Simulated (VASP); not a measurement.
All values below come from PBEsol GGA, VASP's PBE PAW potentials (set 64) (plane waves; VASP).

VASP input:

File POSCAR:
```
Gd
1
    1.7813655698    -3.0854154700     0.0000000000
    1.7813655698     3.0854154700    -0.0000000000
    0.0000000000     0.0000000000     5.6269174338
Gd
2
Direct
  0.3333330000   0.6666670000   0.2500000000
  0.6666670000   0.3333330000   0.7500000000
```

**KPOINTS**
```
Automatic mesh
0
Gamma
 11 11 6
0 0 0
```

INCAR:
```
SYSTEM = Gd
PREC = Accurate
ENCUT = 400
EDIFF = 1E-8
NELM = 100
ALGO = Normal
LREAL = .FALSE.
LASPH = .TRUE.
ISMEAR = 1
SIGMA = 0.1
GGA = PS
LMAXMIX = 6
LWAVE = .FALSE.
LCHARG = .FALSE.
IBRION = 1
ISIF = 2
NSW = 30
EDIFFG = -0.001
```

POTCAR, in this order: Gd_3 (PBE.64 set). Program: vasp_std.

What VASP printed:

OSZICAR:
```
       N       E                     dE             d eps       ncg     rms          rms(c)
DAV:   1     0.328062989035E+02    0.32806E+02   -0.77887E+03  1664   0.102E+03
DAV:   2    -0.856964819386E+01   -0.41376E+02   -0.40287E+02  1879   0.207E+02
DAV:   3    -0.100147124252E+02   -0.14451E+01   -0.13409E+01  2200   0.246E+01
DAV:   4    -0.100395865941E+02   -0.24874E-01   -0.24790E-01  1966   0.340E+00
DAV:   5    -0.100402461654E+02   -0.65957E-03   -0.65979E-03  2391   0.415E-01    0.236E+01
DAV:   6    -0.100359091702E+02    0.43370E-02   -0.23486E-02  1819   0.119E+00    0.141E+01
DAV:   7    -0.100424113326E+02   -0.65022E-02   -0.41050E-02  1779   0.157E+00    0.213E-01
DAV:   8    -0.100419876286E+02    0.42370E-03   -0.24485E-03  1899   0.373E-01    0.537E-02
DAV:   9    -0.100419835207E+02    0.41079E-05   -0.23180E-04  2189   0.111E-01    0.332E-02
DAV:  10    -0.100419800181E+02    0.35026E-05   -0.22788E-05  1980   0.343E-02    0.288E-02
DAV:  11    -0.100419806014E+02   -0.58332E-06   -0.31046E-06  1889   0.130E-02    0.197E-03
DAV:  12    -0.100419806365E+02   -0.35132E-07   -0.19244E-07  2442   0.308E-03    0.284E-03
DAV:  13    -0.100419806021E+02    0.34408E-07   -0.81326E-09  1127   0.767E-04    0.487E-04
DAV:  14    -0.100419805892E+02    0.12890E-07   -0.32463E-09   982   0.480E-04    0.592E-05
DAV:  15    -0.100419805922E+02   -0.29347E-08   -0.27746E-10   977   0.153E-04
   1 F= -.10041981E+02 E0= -.10041701E+02  d E =-.100420E+02
```

### OUTCAR
```
------------------------ aborting loop because EDIFF is reached ----------------------------------------
  FORCE on cell =-STRESS in cart. coord.  units (eV):
  Direction    XX          YY          ZZ          XY          YZ          ZX
  --------------------------------------------------------------------------------------
  Total        0.0012596      0.0012596      0.0181574      0.0000000     -0.0000000      0.0000000
  in kB        0.0326266      0.0326266      0.4703242      0.0000000     -0.0000000      0.0000000
  external PRESSURE =       0.1785258 kB  Pullay stress =       0.0000000 kB
  volume of cell :       61.85
      direct lattice vectors                 reciprocal lattice vectors
     1.781365570 -3.085415470  0.000000000     0.280683543 -0.162052730  0.000000000
     1.781365570  3.085415470  0.000000000     0.280683543  0.162052730  0.000000000
     0.000000000  0.000000000  5.626917434     0.000000000  0.000000000  0.177717198
 POSITION                                       TOTAL-FORCE (eV/Angst)
 -----------------------------------------------------------------------------------
      1.78137      1.02847      1.40673         0.000000      0.000000      0.000000
      1.78137     -1.02847      4.22019        -0.000000     -0.000000      0.000000
 -----------------------------------------------------------------------------------
    total drift:                               -0.000003      0.000109     -0.000011
  FREE ENERGIE OF THE ION-ELECTRON SYSTEM (eV)
  ---------------------------------------------------
  free  energy   TOTEN  =       -10.0419805922 eV

  energy  without entropy=      -10.0411420461  energy(sigma->0) =      -10.04170108

 reached required accuracy - stopping structural energy minimisation
```
(Selected blocks of OUTCAR.)

OUTCAR:
```
 val. band max:        3.4553801361   @ k =   0.1818   0.0000   0.3333

 cond. band min:       3.4581801143   @ k =   0.4545   0.0000   0.1667


 Fermi energy:         3.4559149806

 k-point     1 :       0.0000    0.0000    0.0000
  band No.  band energies     occupation
      1     -18.8089      2.00000
      2     -18.0190      2.00000
      3     -18.0190      2.00000
      4     -17.8765      2.00000
      5     -17.8765      2.00000
      6     -17.8235      2.00000
      7      -1.4127      2.00000
      8       1.2105      2.00000
      9       5.1325     -0.00000
     10       5.1325     -0.00000
     11       5.1713     -0.00000
     12       5.4330     -0.00000
     13       5.8628      0.00000

 k-point     2 :       0.0909    0.0000    0.0000
  band No.  band energies     occupation
      1     -18.7848      2.00000
      2     -18.0715      2.00000
      3     -18.0365      2.00000
      4     -17.9320      2.00000
      5     -17.8831      2.00000
      6     -17.8346      2.00000
      7      -1.1979      2.00000
      8       1.4158      2.00000
      9       4.6547     -0.00000
     10       4.8281     -0.00000
     11       5.3368     -0.00000
     12       5.6188      0.00000
     13       5.8045      0.00000

 k-point     3 :       0.1818    0.0000    0.0000
  band No.  band energies     occupation
      1     -18.7164      2.00000
      2     -18.2121      2.00000
      3     -18.0813      2.00000
      4     -18.0752      2.00000
      5     -17.9024      2.00000
      6     -17.8681      2.00000
      7      -0.6013      2.00000
      8       1.9272      2.00000
      9       4.0212     -0.00000
     10       4.0518     -0.00000
     11       5.1452     -0.00000
     12       5.7809      0.00000
     13       5.7917      0.00000

 k-point     4 :       0.2727    0.0000    0.0000
  band No.  band energies     occupation
      1     -18.6148      2.00000
      2     -18.3950      2.00000
      3     -18.2511      2.00000
...
```

The 4f electrons are frozen in the core of the lanthanide potential, so 4f levels and their magnetism are missing. The run is also not spin-polarised, though real Gd is ferromagnetic at low temperature. Gd is a metal: the band edges printed above are no gap.

The compound is Gd in the hcp structure. It was relaxed first, which changed the volume by -6 %. The start is the result of an earlier pass.
